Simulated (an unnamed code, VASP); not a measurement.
# Si64Ge7 (amorphous Si0.9Ge0.1) in two plane-wave programs, part 2 of 3

Aim: how closely do two programs agree when they are given the same cell, functional and k mesh? The structure shown is the start of the unnamed-code relaxation below; VASP solves that cell, so the two are compared at the walk's first step.

VASP 6.6.1 and the unnamed code.

So far. Step 3 (VASP: single point, PBE, start cell, pair 1): The run ends at a pressure of 0.67 GPa, with forces up to 0.20 eV/Å.

## Step 5: unnamed code: relaxation, PBE

Level of this step: the unnamed code beside VASP: Kohn-Sham DFT, plane waves, PBE (unnamed code).

The two programs are compared at the cell with which this relaxation starts, whose forces are those of its first step. The cell compared in this pair holds 1475.23 Å³, against 1460.62 Å³ for the pair before.

The structure compared here is the start of the unnamed-code relaxation; VASP solves that cell, so the two are compared at the walk's first step.

File input.yaml:

```yaml
crystal:
  lattice:
    - [10.65827, 0.11446, -0.09628]
    - [0.1263, 11.84172, -0.02392]
    - [-0.09652, -0.02488, 11.69074]
  atoms:
    - { symbol: Si, position: [0.03363, 0.63903, 0.86457] }
    - { symbol: Si, position: [0.46995, 0.67556, 0.43186] }
    - { symbol: Si, position: [0.02705, 0.34424, 0.23456] }
    - { symbol: Si, position: [0.56852, 0.54521, 0.94838] }
    - { symbol: Si, position: [0.75706, 0.5321, 0.54929] }
    - { symbol: Si, position: [0.49224, 0.79002, 0.11024] }
    - { symbol: Si, position: [0.54786, 0.98386, 0.06889] }
    - { symbol: Si, position: [0.2529, 0.69535, 0.46553] }
    - { symbol: Si, position: [0.24207, 0.48539, 0.04082] }
    - { symbol: Si, position: [0.5159, 0.52641, 0.29601] }
    - { symbol: Si, position: [0.88075, 0.91064, 0.65199] }
    - { symbol: Si, position: [0.22619, 0.25434, 0.23999] }
    - { symbol: Si, position: [0.20109, 0.11681, 0.081] }
    - { symbol: Si, position: [0.03034, 0.11114, 0.42276] }
    - { symbol: Si, position: [0.6927, 0.25352, 0.94644] }
    - { symbol: Si, position: [0.83156, 0.83617, 0.17427] }
    - { symbol: Si, position: [0.46166, 0.20592, 0.51531] }
    - { symbol: Si, position: [0.61482, 0.42314, 0.4438] }
    - { symbol: Si, position: [0.12446, 0.93434, 0.43369] }
    - { symbol: Si, position: [0.50214, 0.27326, 0.05158] }
    - { symbol: Si, position: [0.96021, 0.09506, 0.61461] }
    - { symbol: Si, position: [0.15934, 0.94179, 0.82455] }
    - { symbol: Si, position: [0.04818, 0.20132, 0.95348] }
    - { symbol: Si, position: [0.85672, 0.14054, 0.03096] }
    - { symbol: Si, position: [0.16051, 0.6789, 0.27777] }
    - { symbol: Si, position: [0.36541, 0.36725, 0.74373] }
    - { symbol: Si, position: [0.76556, 0.95814, 0.00981] }
    - { symbol: Si, position: [0.60977, 0.61495, 0.13496] }
    - { symbol: Si, position: [0.90409, 0.62675, 0.42763] }
    - { symbol: Si, position: [0.3184, 0.94767, 0.33869] }
    - { symbol: Si, position: [0.38168, 0.13601, 0.34182] }
    - { symbol: Si, position: [0.0739, 0.50755, 0.34624] }
    - { symbol: Si, position: [0.42404, 0.39992, 0.55121] }
    - { symbol: Si, position: [0.4958, 0.83475, 0.31568] }
    - { symbol: Si, position: [0.05053, 0.38977, 0.03896] }
    - { symbol: Si, position: [0.47189, 0.08984, 0.67486] }
    - { symbol: Si, position: [0.74876, 0.44583, 0.89103] }
    - { symbol: Si, position: [0.90641, 0.54122, 0.0039] }
    - { symbol: Si, position: [0.11019, 0.1489, 0.76272] }
    - { symbol: Si, position: [0.72777, 0.93679, 0.80407] }
    - { symbol: Si, position: [0.83106, 0.4215, 0.70369] }
    - { symbol: Si, position: [0.71561, 0.12223, 0.32452] }
    - { symbol: Si, position: [0.4042, 0.41728, 0.93208] }
    - { symbol: Si, position: [0.07331, 0.63749, 0.57678] }
    - { symbol: Si, position: [0.54312, 0.13899, 0.20187] }
    - { symbol: Si, position: [0.21051, 0.41214, 0.48485] }
    - { symbol: Si, position: [0.4736, 0.72546, 0.9045] }
    - { symbol: Si, position: [0.39245, 0.11104, 0.98025] }
    - { symbol: Si, position: [0.04708, 0.79575, 0.71845] }
    - { symbol: Si, position: [0.63347, 0.69354, 0.57457] }
    - { symbol: Si, position: [0.2745, 0.75195, 0.12069] }
    - { symbol: Si, position: [0.82769, 0.63425, 0.17864] }
    - { symbol: Si, position: [0.20483, 0.21775, 0.45568] }
    - { symbol: Si, position: [0.17934, 0.93564, 0.16799] }
    - { symbol: Si, position: [0.15672, 0.34138, 0.68026] }
    - { symbol: Si, position: [0.66379, 0.13222, 0.77823] }
    - { symbol: Si, position: [0.22153, 0.85216, 0.5924] }
    - { symbol: Si, position: [0.32899, 0.17406, 0.79342] }
    - { symbol: Si, position: [0.79919, 0.22671, 0.64874] }
    - { symbol: Si, position: [0.6798, 0.23642, 0.4786] }
    - { symbol: Si, position: [0.03717, 0.49981, 0.71866] }
    - { symbol: Si, position: [0.79482, 0.80615, 0.49368] }
    - { symbol: Si, position: [0.02752, 0.8413, 0.27623] }
    - { symbol: Si, position: [0.56541, 0.80223, 0.73576] }
    - { symbol: Ge, position: [0.44705, 0.90628, 0.58205] }
    - { symbol: Ge, position: [0.25325, 0.66164, 0.92924] }
    - { symbol: Ge, position: [0.0858, 0.82662, 0.98726] }
    - { symbol: Ge, position: [0.391, 0.93159, 0.83029] }
    - { symbol: Ge, position: [0.90909, 0.1683, 0.24012] }
    - { symbol: Ge, position: [0.36593, 0.40887, 0.19574] }
    - { symbol: Ge, position: [0.70669, 0.91351, 0.33728] }
kpoints:
  mp_grid: { grid: [1, 1, 1] }
hamiltonian:
  xc: pbe
scf:
  occupations: { method: gaussian, width: 0.025 }
output:
  forces: true
  eigenvalues: true
  stress: true
relax:
  f_tol: 0.05
  max_steps: 70
```

The run is started by

```sh
$ dft run input.yaml --threads 4 --pin off --max-ram 8192MiB --backend cpu --events-out ev --progress --plain --runs-dir out
```

Numbers of over 12 decimals in the logs are rounded to 6 here.

Log:

```text
[...]
Crystal: 71 atoms, lattice volume = 1475.230 Å³
Basis set: ecut = 420 eV, 28851 PW (Γ), exchange–correlation on 144×160×160 points (8 copies of the dense FFT grid, shifted against one another)
Bands: 248, of which v1, the nominal top of the filled ones, is band 177 counted from 1 (176 counted from 0)
Symmetry: 1 space group operations
[...]
k-points: 1
[...]
- { symbol: Si, position: [0.795608, 0.805962, 0.493622] }
    - { symbol: Si, position: [0.027518, 0.842903, 0.275952] }
    - { symbol: Si, position: [0.568345, 0.802022, 0.738031] }
    - { symbol: Ge, position: [0.447981, 0.906436, 0.583014] }
    - { symbol: Ge, position: [0.252179, 0.661504, 0.929228] }
    - { symbol: Ge, position: [0.083352, 0.827547, 0.986056] }
    - { symbol: Ge, position: [0.391357, 0.931043, 0.831617] }
    - { symbol: Ge, position: [0.909076, 0.170001, 0.239997] }
    - { symbol: Ge, position: [0.366659, 0.408586, 0.195836] }
    - { symbol: Ge, position: [0.706311, 0.913020, 0.336583] }
[key lines of the parts left out:]
P = ⅓ Tr σ = -0.0620 GPa (-0.620 kbar)
```

Elapsed: 30 s, on 4 threads of Arm Neoverse V1, shared host; peak memory 1.4 GiB.

## Step 6: VASP: single point, PBE, start cell, pair 2

The same cell, functional, mesh and smearing now go to VASP, with its own data sets.

File INCAR:

```
SYSTEM = Si64Ge7
PREC = Accurate
ENCUT = 410
EDIFF = 1E-06
NELM = 120
ISMEAR = 0
SIGMA = 0.025
LREAL = Auto
ALGO = Normal
GGA = PE
NBANDS = 232
LORBIT = 11
LWAVE = .FALSE.
LCHARG = .FALSE.
ISIF = 2
LASPH = .TRUE.
GGA_COMPAT = .FALSE.
EFERMI = MIDGAP
NCORE = 2
```

File POSCAR:

```
Si64Ge7
1.0
   10.6582700000      0.1144600000     -0.0962800000
    0.1263000000     11.8417200000     -0.0239200000
   -0.0965200000     -0.0248800000     11.6907400000
Si Ge
64 7
Direct
    0.0336300340      0.6390339515      0.8645666221
    0.4699506264      0.6755567789      0.4318636942
    0.0270457945      0.3442439192      0.2345564339
    0.5685235742      0.5452098612      0.9483812718
    0.7570565356      0.5321029096      0.5492909178
    0.4922431889      0.7900204213      0.1102402810
    0.5478644930      0.9838609112      0.0688906217
    0.2529031670      0.6953495838      0.4655293231
    0.2420688973      0.4853862781      0.0408200707
    0.5158984553      0.5264112783      0.2960088464
    0.8807542777      0.9106371754      0.6519930700
    0.2261944155      0.2543364258      0.2399900884
    0.2010894270      0.1168072370      0.0810004259
    0.0303396604      0.1111363549      0.4227601918
    0.6927043591      0.2535240177      0.9464377679
    0.8315620457      0.8361669830      0.1742715951
    0.4616630883      0.2059227035      0.5153116563
    0.6148177042      0.4231369798      0.4437970638
    0.1244623125      0.9343359072      0.4336879057
    0.5021420107      0.2732633504      0.0515778036
    0.9602135967      0.0950609709      0.6146080764
    0.1593445874      0.9417868483      0.8245473972
    0.0481787902      0.2013227782      0.9534772217
    0.8567186170      0.1405378842      0.0309601047
    0.1605105691      0.6788995843      0.2777662693
    0.3654065020      0.3672506696      0.7437310191
    0.7655589690      0.9581393817      0.0098134687
    0.6097667320      0.6149498536      0.1349630512
    0.9040882780      0.6267465829      0.4276322455
    0.3184005574      0.9476733492      0.3386889070
    0.3816767548      0.1360121420      0.3418176478
    0.0738970988      0.5075492488      0.3462360287
    0.4240362471      0.3999232375      0.5512133854
    0.4957971553      0.8347524778      0.3156774190
    0.0505271675      0.3897732780      0.0389614458
    0.4718861737      0.0898415399      0.6748573837
    0.7487607104      0.4458275976      0.8910261350
    0.9064060856      0.5412178160      0.0039017811
    0.1101878070      0.1489027267      0.7627208060
    0.7277721715      0.9367899654      0.8040703942
    0.8310621747      0.4214999608      0.7036934313
    0.7156119987      0.1222259268      0.3245237485
    0.4041989650      0.4172810640      0.9320793756
    0.0733098524      0.6374884128      0.5767818800
    0.5431210096      0.1389879940      0.2018705645
    0.2105073305      0.4121418457      0.4848475014
    0.4736018640      0.7254601056      0.9044980380
    0.3924454620      0.1110370197      0.9802493815
    0.0470846402      0.7957531198      0.7184461996
    0.6334671425      0.6935384994      0.5745726667
    0.2744983341      0.7519501899      0.1206865731
    0.8276893738      0.6342496948      0.1786423431
    0.2048344440      0.2177464046      0.4556794484
    0.1793390103      0.9356370941      0.1679916925
    0.1567180151      0.3413766708      0.6802610049
    0.6637864828      0.1322177298      0.7782289240
    0.2215322320      0.8521635685      0.5924015824
    0.3289930487      0.1740611740      0.7934176103
    0.7991899955      0.2267124542      0.6487415659
    0.6798040409      0.2364181248      0.4786015816
    0.0371672528      0.4998113472      0.7186571552
    0.7948225553      0.8061504089      0.4936820623
    0.0275191035      0.8412986333      0.2762334465
    0.5654101689      0.8022305006      0.7357641214
    0.4470534651      0.9062798072      0.5820521644
    0.2532517391      0.6616380315      0.9292405322
    0.0858007992      0.8266233572      0.9872628877
    0.3909996869      0.9315879655      0.8302920973
    0.9090894027      0.1682964767      0.2401176298
    0.3659273664      0.4088667772      0.1957371031
    0.7066886598      0.9135078370      0.3372832765
```

File KPOINTS:

```
Automatic mesh
0
Gamma
1 1 1
0 0 0
```

The projector-augmented-wave data sets are Si and Ge_d (PBE family, release 64).

The run is started by

```sh
$ mpirun -np 8 vasp_gam
```

Log:

```text
[... set-up lines as in an earlier step ...]
 entering main loop
       N       E                     dE             d eps       ncg     rms          rms(c)
DAV:   1     0.427600721375E+04    0.42760E+04   -0.11207E+05   544   0.182E+03
DAV:   2     0.569537258704E+03   -0.37065E+04   -0.35359E+04   472   0.502E+02
DAV:   3    -0.259208388946E+03   -0.82875E+03   -0.76019E+03   560   0.174E+02
DAV:   4    -0.360100701093E+03   -0.10089E+03   -0.96441E+02   608   0.641E+01
[...]
DAV:  16    -0.357988065092E+03   -0.36831E-05   -0.43341E-06   456   0.655E-03    0.355E-03
DAV:  17    -0.357988066536E+03   -0.14444E-05   -0.10173E-06   352   0.235E-03    0.176E-03
DAV:  18    -0.357988066824E+03   -0.28756E-06   -0.26191E-07   288   0.208E-03
   1 F= -.35798807E+03 E0= -.35798807E+03  d E =-.332057E-29
```

OUTCAR, selected parts (step 6):

```text
 POSITION                                       TOTAL-FORCE (eV/Angst)
 -----------------------------------------------------------------------------------
      0.35570      7.54960     10.08890        -0.040669      0.018309      0.083071
      5.05250      8.04280      4.98740         0.056443      0.075111     -0.013878
      0.30910      4.07370      2.73130        -0.138544      0.030295      0.042871
      6.03680      6.49770     11.01950        -0.189098     -0.137309      0.048055
      8.08310      6.37400      6.33600         0.054772     -0.171536     -0.164756
      5.33560      9.40880      1.22250        -0.069871      0.096020     -0.025562
      5.95690     11.71160      0.72910         0.047229     -0.096886      0.031816
      2.73840      8.25150      5.40140        -0.025985     -0.037300     -0.014783
      2.63740      5.77450      0.44230        -0.258235      0.006145      0.013311
      5.53650      6.28530      3.39830        -0.074714     -0.020193     -0.155840
      9.43940     10.86810      7.51570        -0.071293      0.139975     -0.097747
      2.41980      3.03170      2.77780         0.126200      0.067157     -0.059399
      2.15020      1.40420      0.92480         0.058254     -0.043026      0.044156
      0.29660      1.30900      4.93680         0.113815      0.253049      0.060957
[...]
-----------------------------------------------------------------------------------
    total drift:                                0.006683      0.000317     -0.010619

  FREE ENERGIE OF THE ION-ELECTRON SYSTEM (eV)
  ---------------------------------------------------
  free  energy   TOTEN  =      -357.9880668237 eV

  energy  without entropy=     -357.9880668237  energy(sigma->0) =     -357.98806682
```

The run ends at a pressure of -0.10 GPa, with forces up to 0.28 eV/Å.

## Step 7: Comparison

Forces on 9 of the 71 atoms, those with the largest forces and the largest differences (eV/Å; atoms numbered as in POSCAR):

```tsv
atom	unnamed code x, y, z	VASP x, y, z
Si4	-0.188, -0.135, 0.046	-0.189, -0.137, 0.048
Si5	0.059, -0.170, -0.165	0.055, -0.172, -0.165
Si9	-0.260, 0.011, 0.013	-0.258, 0.006, 0.013
Si14	0.106, 0.255, 0.055	0.114, 0.253, 0.061
Si25	0.135, -0.185, 0.010	0.133, -0.184, 0.011
Si38	-0.142, 0.127, -0.095	-0.140, 0.123, -0.097
Si43	0.163, 0.112, -0.137	0.166, 0.114, -0.136
Si55	0.108, -0.171, -0.038	0.109, -0.163, -0.036
Si57	0.051, 0.059, 0.091	0.045, 0.056, 0.084
```

The forces differ by 2.6 meV/Å r.m.s., which is 3.1 % of the r.m.s. force of 0.085 eV/Å (both taken over all components).

## Step 8: unnamed code: relaxation, PBE

The two programs are compared at the cell with which this relaxation starts, whose forces are those of its first step. The cell compared in this pair holds 1490.13 Å³, against 1475.23 Å³ for the pair before.

The structure compared here is the start of the unnamed-code relaxation; VASP solves that cell, so the two are compared at the walk's first step.

input.yaml, as its differences from that of step 5:

```diff
@@ -2,5 +2,5 @@
   lattice:
-    - [10.65827, 0.11446, -0.09628]
-    - [0.1263, 11.84172, -0.02392]
-    - [-0.09652, -0.02488, 11.69074]
+    - [10.76477, 0.00788, -0.09628]
+    - [0.00796, 11.84164, -0.02392]
+    - [-0.09724, -0.02392, 11.69074]
   atoms:
```

The run is started by

```sh
$ dft run input.yaml --threads 4 --pin off --max-ram 8192MiB --backend cpu --events-out ev --progress --plain --runs-dir out
```

Log:

```text
[...]
Crystal: 71 atoms, lattice volume = 1490.130 Å³
Basis set: ecut = 420 eV, 29095 PW (Γ), exchange–correlation on 144×160×160 points (8 copies of the dense FFT grid, shifted against one another)
Bands: 248, of which v1, the nominal top of the filled ones, is band 177 counted from 1 (176 counted from 0)
Symmetry: 1 space group operations
[...]
k-points: 1
[...]
- { symbol: Si, position: [0.794478, 0.805605, 0.493886] }
    - { symbol: Si, position: [0.027934, 0.841139, 0.275677] }
    - { symbol: Si, position: [0.565361, 0.802431, 0.735831] }
    - { symbol: Ge, position: [0.446704, 0.907327, 0.582923] }
    - { symbol: Ge, position: [0.253618, 0.660667, 0.928383] }
    - { symbol: Ge, position: [0.088886, 0.826738, 0.984945] }
    - { symbol: Ge, position: [0.390080, 0.931962, 0.829944] }
    - { symbol: Ge, position: [0.908976, 0.169573, 0.241642] }
    - { symbol: Ge, position: [0.367413, 0.407854, 0.194637] }
    - { symbol: Ge, position: [0.706061, 0.913367, 0.337773] }
[key lines of the parts left out:]
P = ⅓ Tr σ = -0.5706 GPa (-5.706 kbar)
```

Run time: 33 s. Hardware: 4 threads of Arm Neoverse V1, shared host; peak memory 1.4 GiB.

(Part 2 of 3 ends here.)

[Lines on the potential files, build, host, timing and source positions are cut from VASP's logs without a mark.]

[Logs are printed without paths, hosts, clocks, repeated set-up lines and the standing remarks that a program may print on its own settings, such as how far it seeks lower states.]

[Hosts, paths, dates, database ids (printed as entryN), source tags and the programs' standing remarks are cut or masked in the printed files.]

[VASP runs that did not converge can be left out without a line of their own.]
